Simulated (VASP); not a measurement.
# AlIn3Sb4 (Cm) in VASP: notebook, part 2 of 2

VASP 6.6.1.

## 4. Relaxation of cell and atoms, LDA

INCAR

```
SYSTEM = AlIn3Sb4
ALGO     = Fast           ! electronic algorithm
EDIFF    = 1E-7           ! SCF threshold, eV
EDIFFG   = -0.005         ! ionic threshold
ENCUT    = 300            ! plane-wave cutoff, eV
IBRION   = 2              ! ionic algorithm
ISIF     = 3              ! what is computed and relaxed
ISMEAR   = 0              ! smearing method
KPAR     = 2            
LASPH    = .True.         ! aspherical terms in the spheres
LCHARG   = .False.        ! write CHGCAR
LREAL    = .False.        ! projectors in reciprocal space
LWAVE    = .False.        ! write WAVECAR
NELM     = 60             ! most SCF steps
NSW      = 60             ! ionic steps
PREC     = Accurate       ! precision mode
SIGMA    = 0.02           ! smearing width, eV
```

KPOINTS

```
k-points
0
Gamma
  4 4 2
  0 0 0
```

POSCAR

```
AlIn3Sb4
1.0
    0.0000000000     -3.2605883200     -3.2605883200
    3.2605883200      6.5211766400     -3.2605883200
    6.5211766400     -3.2605883200      3.2605883200
In Al Sb
3 1 4
Direct
    0.7500000000      0.5000000000      0.2500000000
    0.5000000000      0.0000000000      0.5000000000
    0.2500000000      0.5000000000      0.7500000000
    0.0000000000      0.0000000000      0.0000000000
    0.8125000000      0.6250000000      0.9375000000
    0.5625000000      0.1250000000      0.1875000000
    0.3125000000      0.6250000000      0.4375000000
    0.0625000000      0.1250000000      0.6875000000
```

Potentials or basis: VASP PAW LDA potentials, release 64 (In_d, Al, Sb).

The run is started by

```console
$ cat potpaw_LDA.64/In_d/POTCAR potpaw_LDA.64/Al/POTCAR potpaw_LDA.64/Sb/POTCAR > POTCAR
$ mpirun -np 2 vasp_std > vasp.out
```

OUTCAR:

```text
SYSTEM = AlIn3Sb4
   EDIFF = 1E-7
   EDIFFG = -0.005
   ENCUT = 300
   IBRION = 2
   ISIF = 3
   ISMEAR = 0
   LASPH = .True.
   LREAL = .False.
   NELM = 60
   NSW = 60
   PREC = Accurate

 ion  position               nearest neighbor table
   1  0.750  0.500  0.250-   7 2.82   5 2.82   6 2.82   7 2.82
   2  0.500  0.000  0.500-   8 2.82   6 2.82   7 2.82   8 2.82
   3  0.250  0.500  0.750-   5 2.82   5 2.82   7 2.82   8 2.82
   4  0.000  0.000  0.000-   6 2.82   5 2.82   6 2.82   8 2.82
   5  0.812  0.625  0.938-   1 2.82   3 2.82   4 2.82   3 2.82
   6  0.562  0.125  0.188-   1 2.82   2 2.82   4 2.82   4 2.82
   7  0.312  0.625  0.438-   1 2.82   2 2.82   3 2.82   1 2.82
   8  0.062  0.125  0.688-   2 2.82   3 2.82   4 2.82   2 2.82

  LATTYP: Found a base centered monoclinic cell.
 ALAT       =    15.2935148424
 B/A-ratio  =     0.3015113446
 C/A-ratio  =     0.5222329679
 COS(beta)  =    -0.1740776560

  Lattice vectors:
[... 874 lines left out ...]

[... ionic steps 4 to 26 ...]

--------------------------------------- Ionic step       27  -------------------------------------------

 number of electron      61.9999993 magnetization

------------------------ aborting loop because EDIFF is reached ----------------------------------------
[... 79 lines left out ...]
--------------------------------------- Ionic step       29  -------------------------------------------

 number of electron      61.9999993 magnetization

 Free energy of the ion-electron system (eV)
  ---------------------------------------------------
  ext. energy  EPLUGINS =         0.00000000
  ---------------------------------------------------
  free energy    TOTEN  =       -33.75540079 eV

  energy without entropy =      -33.75540079  energy(sigma->0) =      -33.75540079

 E-fermi :   5.1414     XC(G=0):  -9.0503

 val. band max:        5.0724309366   @ k =   0.0000   0.0000   0.0000
 cond. band min:       5.2103072897   @ k =   0.0000   0.0000   0.0000
 fundamental gap:      0.1378763531
 Fermi energy:         5.1413662437

 k-point     1 :       0.0000    0.0000    0.0000
  band No.  band energies     occupation
      1      -9.5623      2.00000
      2      -9.5378      2.00000
      3      -9.5107      2.00000
      4      -9.4897      2.00000
      5      -9.4853      2.00000
      6      -9.4614      2.00000
[... 584 lines left out ...]
  FREE ENERGIE OF THE ION-ELECTRON SYSTEM (eV)
  ---------------------------------------------------
  free  energy   TOTEN  =       -33.7554007948 eV

  energy  without entropy=      -33.7554007900  energy(sigma->0) =      -33.75540079

 reached required accuracy - stopping structural energy minimisation
```

CONTCAR:

```text
AlIn3Sb4
   1.00000000000000
     0.0000000000000000   -3.2023712019032495   -3.2023712019032495
     3.1606792955682605    6.3662630855217932   -3.1638918836185459
     6.3086839961669785   -3.1724760282615483    3.1724760282615483
  In              Al              Sb
     3     1     4
Direct
     0.7476779507218283    0.4953559014436568    0.2454057204220637
     0.5003766250774013    0.0007532501548029    0.4998411897575850
     0.2513345480581558    0.5026690961163116    0.7547250859183566
     0.0007406641504157    0.0014813283008315    0.0011112231489717
     0.8206265087584436    0.6412530175168872    0.9401320673961917
     0.5573171514060953    0.1146343028121905    0.1736967045307013
     0.3105577367027474    0.6211154734054949    0.4362260217356602
     0.0613688151249119    0.1227376302498239    0.6988619870904702

  0.00000000E+00  0.00000000E+00  0.00000000E+00
  0.00000000E+00  0.00000000E+00  0.00000000E+00
  0.00000000E+00  0.00000000E+00  0.00000000E+00
  0.00000000E+00  0.00000000E+00  0.00000000E+00
  0.00000000E+00  0.00000000E+00  0.00000000E+00
  0.00000000E+00  0.00000000E+00  0.00000000E+00
  0.00000000E+00  0.00000000E+00  0.00000000E+00
  0.00000000E+00  0.00000000E+00  0.00000000E+00
```

Run time: 6.7 min. Hardware: 2 MPI ranks of Intel Xeon Platinum 8559C (Emerald Rapids), shared host; peak memory 0.22 GiB.

Results:

| Property | Result |
| --- | --- |
| Free energy | -33.7554 eV |
| Relaxed volume | 32.09 Å³/atom |
| Relaxed cell | a = 4.529 Å, b = 7.780 Å, c = 7.741 Å, α = 99.84°, β = 90.00°, γ = 106.92° |
| Space group after relaxing (to 0.05 Å) | Cm (No. 8) |
| Energy gained by relaxing | 39.2 meV/atom |
| Ionic steps | 29 |
| Pressure after relaxing | 0.0 GPa |
| Band gap on the k mesh | 0.14 eV, direct |

Step by step:
```tsv
step	energy change (eV)	largest force (eV/Å)	pressure (GPa)	volume (Å³)
1	0.0000	0.6898	-2.78	277.32
2	-0.2288	0.6700	0.76	253.91
3	-0.2307	0.6727	0.33	255.71
4	-0.2306	0.6727	0.49	255.29
5	-0.2815	0.3620	0.37	255.40
6	-0.3036	0.2403	0.27	255.53
7	-0.3095	0.1089	-0.23	258.04
8	-0.3095	0.1120	-0.23	258.01
9	-0.3122	0.0382	0.02	256.88
10	-0.3122	0.0351	-0.01	256.83
11	-0.3123	0.0330	0.02	256.72
12	-0.3123	0.0351	0.01	256.75
13	-0.3125	0.0271	0.01	256.73
14	-0.3126	0.0296	0.01	256.71
15	-0.3128	0.0211	0.00	256.73
16	-0.3129	0.0249	0.00	256.77
17	-0.3128	0.0492	-0.01	256.83
18	-0.3129	0.0310	-0.01	256.78
19	-0.3130	0.0251	0.00	256.77
20	-0.3132	0.0194	0.02	256.72
21	-0.3132	0.0212	-0.01	256.71
22	-0.3132	0.0103	0.03	256.64
23	-0.3132	0.0072	0.03	256.62
24	-0.3133	0.0060	-0.01	256.75
25	-0.3133	0.0081	0.00	256.73
26	-0.3133	0.0057	0.00	256.73
27	-0.3133	0.0065	0.01	256.74
28	-0.3133	0.0064	0.00	256.74
29	-0.3133	0.0019	0.00	256.76
```

Final structure:
```
CELL_PARAMETERS angstrom
0.00000 -3.20237 -3.20237
3.16068 6.36626 -3.16389
6.30868 -3.17248 3.17248
ATOMIC_POSITIONS crystal
In 0.74768 0.49536 0.24541
In 0.50038 0.00075 0.49984
In 0.25133 0.50267 0.75473
Al 0.00074 0.00148 0.00111
Sb 0.82063 0.64125 0.94013
Sb 0.55732 0.11463 0.17370
Sb 0.31056 0.62112 0.43623
Sb 0.06137 0.12274 0.69886
```

Levels at points of the mesh, in eV from the valence-band top:
```csv
k point,band 29,band 30,band 31,band 32,band 33,band 34
"(0.00, 0.00, 0.00)",-0.08,-0.03,0.00,0.14,0.61,1.46
"(0.50, 0.00, 0.00)",-2.27,-1.59,-1.49,2.13,2.44,2.46
"(0.00, 0.50, 0.00)",-0.72,-0.54,-0.47,0.55,0.81,1.08
"(0.00, 0.00, 0.50)",-1.10,-1.01,-0.98,1.46,1.91,1.95
"(0.50, 0.00, 0.50)",-1.68,-1.05,-0.98,0.61,1.13,1.18
"(0.00, 0.50, 0.50)",-1.73,-0.81,-0.60,1.29,1.58,1.72
```

Caveat: spin-orbit coupling is left out, which moves the levels of the heavy elements. A k mesh can miss the band edges.
